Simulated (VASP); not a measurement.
# CaIrO3 (P1) in VASP: single point with PBEsol

Aim: the single point of CaIrO3 with PBEsol.

Program: VASP 6.6.1. These are calculated values, not measurements. Logs are shortened: lines on timing, memory, paths and dates and some standing lists are left out, and cuts for length are marked.

## (1) The cell of the first run

The typed cell holds 10 atoms: a = 3.233 Å, b = 5.374 Å, c = 7.408 Å, α = 88.27°, β = 88.72°, γ = 72.13°.

## (2) Single point, PBEsol

File INCAR:

```
SYSTEM = CaIrO3
ALGO = Normal ; EDIFF = 1E-6
ENCUT = 600 ; GGA = PS
GGA_COMPAT = .False. ; ISIF = 2
ISMEAR = 1 ; LASPH = .True.
LCHARG = .False. ; LREAL = .False.
LWAVE = .False. ; NBANDS = 48
NELM = 120 ; PREC = Accurate
SIGMA = 0.0399
```

File KPOINTS:

```
Automatic mesh
0
Gamma
  6 4 3
  0.5 0.5 0
```

File POSCAR:

```
CaIrO3
1.0
    3.2329960000     -0.0102210000     -0.0358790000
    1.6326000000     -5.1196510000     -0.0804120000
    0.0834980000     -0.0922840000     -7.4073780000
Ca Ir O
2 2 6
Direct
    0.2502030000      0.4903840000      0.7363810000
    0.7338600000      0.4859400000      0.2546040000
    0.0056430000      0.9999870000      0.0061710000
    0.0172190000      0.9749320000      0.5177550000
    0.9062310000      0.1655340000      0.7372100000
    0.0510210000      0.8365400000      0.2601550000
    0.6333200000      0.7519720000      0.9490330000
    0.3734200000      0.2443890000      0.4546270000
    0.3462000000      0.2420140000      0.0592490000
    0.6410730000      0.7542850000      0.5450230000
```

Potentials or basis: VASP PAW PBE potentials, release 64 (Ca_sv, Ir, O).

Command:

```console
$ cat potpaw_PBE.64/Ca_sv/POTCAR potpaw_PBE.64/Ir/POTCAR potpaw_PBE.64/O/POTCAR > POTCAR
$ mpirun -np 1 vasp_std > vasp.out
```

OUTCAR:

```text
SYSTEM = CaIrO3
   EDIFF = 1E-6
   ENCUT = 600
   GGA = PS
   ISIF = 2
   ISMEAR = 1
   LASPH = .True.
   LREAL = .False.
   NELM = 120
   PREC = Accurate

 ion  position               nearest neighbor table
   1  0.250  0.490  0.736-   5 2.30   5 2.34   8 2.46  10 2.49  10 2.55   4 2.93
   2  0.734  0.486  0.255-   6 2.41   6 2.42   8 2.44   9 2.48   8 2.56   9 2.57   3 3.13   4 3.22

   3  0.006  1.000  0.006-   9 2.00   6 2.04   7 2.10   7 2.11   5 2.15   9 2.16   2 3.13
   4  0.017  0.975  0.518-   5 1.92  10 1.95  10 2.01   6 2.06   8 2.14   8 2.19   1 2.93   2 3.22

   5  0.906  0.166  0.737-   4 1.92   3 2.15   1 2.30   1 2.34
   6  0.051  0.837  0.260-   3 2.04   4 2.06   2 2.41   2 2.42
   7  0.633  0.752  0.949-   3 2.10   3 2.11
   8  0.373  0.244  0.455-   4 2.14   4 2.19   2 2.44   1 2.46   2 2.56
   9  0.346  0.242  0.059-   3 2.00   3 2.16   2 2.48   2 2.57
  10  0.641  0.754  0.545-   4 1.95   4 2.01   1 2.49   1 2.55

  LATTYP: Found a triclinic cell.
 ALAT       =     9.2135653051
 B/A-ratio  =     0.8040778072
 C/A-ratio  =     0.7625635985
 COS(alpha) =     0.0025186862
 COS(beta)  =     0.5240051825
 COS(gamma) =     0.8138607134

  Lattice vectors:

 A1 = (   1.5168980000,   5.2017140000,   7.4519110000)
 A2 = (  -0.0834980000,   0.0922840000,   7.4073780000)
 A3 = (   4.8333920000,   5.0992090000,   0.0086540000)

Analysis of symmetry for initial positions (statically):
=====================================================================
 Subroutine PRICEL returns:
 Original cell was already a primitive cell.

 Routine SETGRP: Setting up the symmetry group for a
 triclinic supercell.

 Subroutine GETGRP returns: Found  1 space group operations
 (whereof  1 operations were pure point group operations)
 out of a pool of  2 trial point group operations.

The static configuration has the point symmetry C_1 .

Analysis of symmetry for dynamics (positions and initial velocities):
=====================================================================
 Subroutine PRICEL returns:
 Original cell was already a primitive cell.

 Routine SETGRP: Setting up the symmetry group for a
 triclinic supercell.

 Subroutine GETGRP returns: Found  1 space group operations
 (whereof  1 operations were pure point group operations)
 out of a pool of  2 trial point group operations.

The dynamic configuration has the point symmetry C_1 .

 Subroutine INISYM returns: Found  1 space group operations
 (whereof  1 operations are pure point group operations),
 and found     1 'primitive' translations

----------------------------------------------------------------------------------------

                                     Primitive cell

  volume of cell :     122.4481

  direct lattice vectors                    reciprocal lattice vectors
     3.232996000 -0.010221000 -0.035879000     0.309647770  0.098707737  0.002260695
     1.632600000 -5.119651000 -0.080412000    -0.000591269 -0.195552524  0.002429605
     0.083498000 -0.092284000 -7.407378000    -0.001493417  0.001644743 -0.135037861

  length of vectors
     3.233211238  5.374260434  7.408423387     0.325007800  0.195568510  0.135056134

  position of ions in fractional coordinates (direct lattice)
     0.250203000  0.490384000  0.736381000
     0.733860000  0.485940000  0.254604000
     0.005643000  0.999987000  0.006171000
     0.017219000  0.974932000  0.517755000
     0.906231000  0.165534000  0.737210000
     0.051021000  0.836540000  0.260155000
     0.633320000  0.751972000  0.949033000
     0.373420000  0.244389000  0.454627000
     0.346200000  0.242014000  0.059249000
     0.641073000  0.754285000  0.545023000

  ion indices of the primitive-cell ions
   primitive index   ion index
                 1           1
                 2           2
                 3           3
                 4           4
                 5           5
                 6           6
                 7           7
                 8           8
                 9           9
                10          10

----------------------------------------------------------------------------------------

 KPOINTS: Automatic mesh

Automatic generation of k-mesh.
 Grid dimensions read from file:
 generate k-points for:    6    4    3

 Generating k-lattice:

  Cartesian coordinates                     Fractional coordinates (reciprocal lattice)
     0.051607962  0.016451289  0.000376783     0.166666667 -0.000000000  0.000000000
    -0.000147817 -0.048888131  0.000607401    -0.000000000  0.250000000  0.000000000
    -0.000497806  0.000548248 -0.045012620     0.000000000  0.000000000  0.333333333

  Length of vectors
     0.054167967  0.048892128  0.045018711

  Shift w.r.t. Gamma in fractional coordinates (k-lattice)
     0.500000000  0.500000000  0.000000000

 Subroutine IBZKPT returns following result:
 ===========================================

 Found     36 irreducible k-points:

 Following reciprocal coordinates:
            Coordinates               Weight
  0.083333  0.125000  0.000000      2.000000
  0.250000  0.125000  0.000000      2.000000
  0.416667  0.125000  0.000000      2.000000
 -0.416667  0.125000  0.000000      2.000000
 -0.250000  0.125000  0.000000      2.000000
 -0.083333  0.125000  0.000000      2.000000
[... 16 lines left out ...]
 -0.250000  0.375000  0.333333      2.000000
 -0.083333  0.375000  0.333333      2.000000
 [... further k-points ...]
   k-points           NKPTS =     36   k-points in BZ     NKDIM =     36   number of bands    NBANDS=     48
   number of dos      NEDOS =    301   number of ions     NIONS =     10
   total plane-waves  NPLWV =  80640
   dimension x,y,z NGX =    28 NGY =   48 NGZ =   60
   dimension x,y,z NGXF=    56 NGYF=   96 NGZF=  120
   ions per type =               2   2   6
   NGX,Y,Z   is equivalent  to a cutoff of  14.40, 14.85, 13.46 a.u.
   NGXF,Y,Z  is equivalent  to a cutoff of  28.79, 29.70, 26.93 a.u.
 SYSTEM =  CaIrO3
   PREC   = accura    normal or accurate (medium, high low for compatibility)
   ISTART =      0    job   : 0-new  1-cont  2-samecut
   ICHARG =      2    charge: 1-file 2-atom 10-const
   ISPIN  =      1    spin polarized calculation?
   LNONCOLLINEAR =      F non collinear calculations
   LSORBIT =      F    spin-orbit coupling
   LASPH  =      T    aspherical Exc in radial PAW
   ENCUT  =  600.0 eV  44.10 Ry    6.64 a.u.   6.46 10.73 14.80*2*pi/ulx,y,z
   NELM   =    120;   NELMIN=  2; NELMDL= -5     # of ELM steps
   EDIFF  = 0.1E-05   stopping-criterion for ELM
   LREAL  =      F    real-space projection
[... 7 lines left out ...]
   TEBEG  =    0.0;   TEEND  =   0.0 temperature during run
   PSTRESS=    0.0 pullay stress
   NELECT =      74.0000    total number of electrons
   NUPDOWN=      -1.0000    fix difference up-down
   EMIN   =  10.00;   EMAX   =-10.00  energy-range for DOS
   EFERMI =   0.00;   METHOD = LEGACY
   ISMEAR =     1;   SIGMA  =   0.04  broadening in eV -4-tet -1-fermi 0-gaus
   EFERMI_NEDOS =   21; number of points for ismear=-14 and -15
   IALGO  =     38    algorithm
   IMIX   =      4    mixing-type and parameters
     AMIX     =   0.40;   BMIX     =  1.00
     AMIX_MAG =   1.60;   BMIX_MAG =  1.00
  volume/ion in A,a.u.               =      12.24        82.63
  Fermi-wavevector in a.u.,A,eV,Ry     =   1.384102  2.615574 26.065203  1.915738
  Thomas-Fermi vector in A             =   2.508638
   LORBIT       =      0    0 simple, 1 ext, 2 COOP (PROOUT), +10 PAW based schemes
   GGA     = PS    functional components
   LHFCALC =     F    Hartree Fock is set to
   AEXX    =    0.0000 exact exchange contribution
   IVDW    =     0    specifies the selected vdW correction
   LEPSILON=     F    determine dielectric tensor
   LRPA    =     F    only Hartree local field effects (RPA)
 non-spin polarized calculation
 Methfessel and Paxton  Order N= 1 SIGMA  =   0.04
  energy-cutoff  :      600.00
  volume of cell :      122.45
 maximum number of plane-waves:      4107
 NGX is ok and might be reduce to    28
   NGX = 13   NGY = 21   NGZ = 29

 number of electron      74.0000006 magnetization

 Free energy of the ion-electron system (eV)
  ---------------------------------------------------
  ext. energy  EPLUGINS =         0.00000000
  ---------------------------------------------------
  free energy    TOTEN  =       -71.40481749 eV

  energy without entropy =      -71.40219753  energy(sigma->0) =      -71.40394417

 E-fermi :   4.5761     XC(G=0): -11.4808

 val. band max:        4.5759592571   @ k =  -0.4167  -0.3750   0.3333
 cond. band min:       4.5770824063   @ k =   0.2500  -0.3750   0.3333
 fundamental gap:      0.0011231491
 Fermi energy:         4.5761440012

 k-point     1 :       0.0833    0.1250    0.0000
  band No.  band energies     occupation
      1     -34.7700      2.00000
      2     -34.7401      2.00000
      3     -16.3368      2.00000
      4     -16.2419      2.00000
      5     -16.0634      2.00000
      6     -15.8600      2.00000
[... 40 lines left out ...]
     47      10.2451      0.00000
     48      10.5178      0.00000

 k-point     2 :       0.2500    0.1250    0.0000
  band No.  band energies     occupation
      1     -34.7449      2.00000
      2     -34.7166      2.00000
      3     -16.2600      2.00000
      4     -16.1721      2.00000
      5     -16.0593      2.00000
      6     -16.0222      2.00000
[... 40 lines left out ...]
     47      10.5872      0.00000
     48      10.6962      0.00000

 k-point     3 :       0.4167    0.1250    0.0000
  band No.  band energies     occupation
      1     -34.7195      2.00000
      2     -34.6929      2.00000
      3     -16.5070      2.00000
      4     -16.3292      2.00000
      5     -15.9792      2.00000
      6     -15.9086      2.00000
[... 1060 lines left out ...]
     47      10.6569      0.00000
     48      10.8043      0.00000

 k-point    24 :      -0.0833    0.3750    0.3333
  band No.  band energies     occupation
      1     -34.7692      2.00000
      2     -34.7404      2.00000
      3     -16.4073      2.00000
      4     -16.1488      2.00000
      5     -16.1260      2.00000
      6     -15.9471      2.00000
[... 40 lines left out ...]
     47      10.5072      0.00000
     48      10.8165      0.00000

 [... further k-points ...]

------------------------ aborting loop because EDIFF is reached ----------------------------------------

  FORCE on cell =-STRESS in cart. coord.  units (eV):
  Direction    XX          YY          ZZ          XY          YZ          ZX
  --------------------------------------------------------------------------------------
  -------------------------------------------------------------------------------------
  Total       -7.6620879    -10.4046174     -9.1228220     -2.2274439      0.7379644      0.6766223
  in kB     -100.2549428   -136.1396968   -119.3679859    -29.1450921      9.6559294      8.8532959
  external PRESSURE =    -118.5875418 kB  Pullay stress =       0.0000000 kB

 VOLUME and BASIS-vectors are now :
 -----------------------------------------------------------------------------
  energy-cutoff  :      600.00
  volume of cell :      122.45
      direct lattice vectors                 reciprocal lattice vectors
     3.232996000 -0.010221000 -0.035879000     0.309647770  0.098707737  0.002260695
     1.632600000 -5.119651000 -0.080412000    -0.000591269 -0.195552524  0.002429605
     0.083498000 -0.092284000 -7.407378000    -0.001493417  0.001644743 -0.135037861

 POSITION                                       TOTAL-FORCE (eV/Angst)
 -----------------------------------------------------------------------------------
      1.67099     -2.58111     -5.50306        -0.097990      0.098281     -0.519646
      3.18717     -2.51884     -1.95135         0.036162     -0.216541      0.171268
      1.65134     -5.12021     -0.12632        -1.417120      0.596619      0.509351
      1.69057     -5.03927     -3.91422         0.447051     -2.922216      3.367454
      3.26165     -0.92477     -5.50662         0.332907      0.625899     -2.678558
      1.55241     -4.30732     -1.99616         0.552502      0.087370      0.489389
      3.35443     -3.94389     -7.11304        -0.107467     -0.929771     -0.313605
      1.64422     -1.29696     -3.40064         0.226196      1.011273     -0.424925
      1.51932     -1.24803     -0.47076         1.181665      0.407630      0.410880
      3.34954     -3.91853     -4.12085        -1.153906      1.241457     -1.011607
 -----------------------------------------------------------------------------------
    total drift:                                0.000392      0.000541     -0.000365

  FREE ENERGIE OF THE ION-ELECTRON SYSTEM (eV)
  ---------------------------------------------------
  free  energy   TOTEN  =       -71.4048174883 eV

  energy  without entropy=      -71.4021975280  energy(sigma->0) =      -71.40394417
```

Wall time 6.9 min (1 thread of Intel Xeon (Emerald Rapids), shared host); peak memory 0.4 GiB.

What came out:

```yaml
Free_energy: -71.4048 eV
Pressure: -11.9 GPa
Largest_force: 4.481 eV/Å
Band_gap_on_the_k_mesh: zero (bands 37 and 38 overlap by 0.10 eV)
```

Forces on the atoms (eV/Å):
```
Ca  -0.098  0.098 -0.520
Ca   0.036 -0.217  0.171
Ir  -1.417  0.597  0.509
Ir   0.447 -2.922  3.367
O    0.333  0.626 -2.679
O    0.553  0.087  0.489
O   -0.107 -0.930 -0.314
O    0.226  1.011 -0.425
O    1.182  0.408  0.411
O   -1.154  1.241 -1.012
```

Caveat: the cell stands under tension; the PAW data sets were made with another functional, which shifts forces and pressure a little; spin-orbit coupling is left out, which moves the levels of the heavy elements.
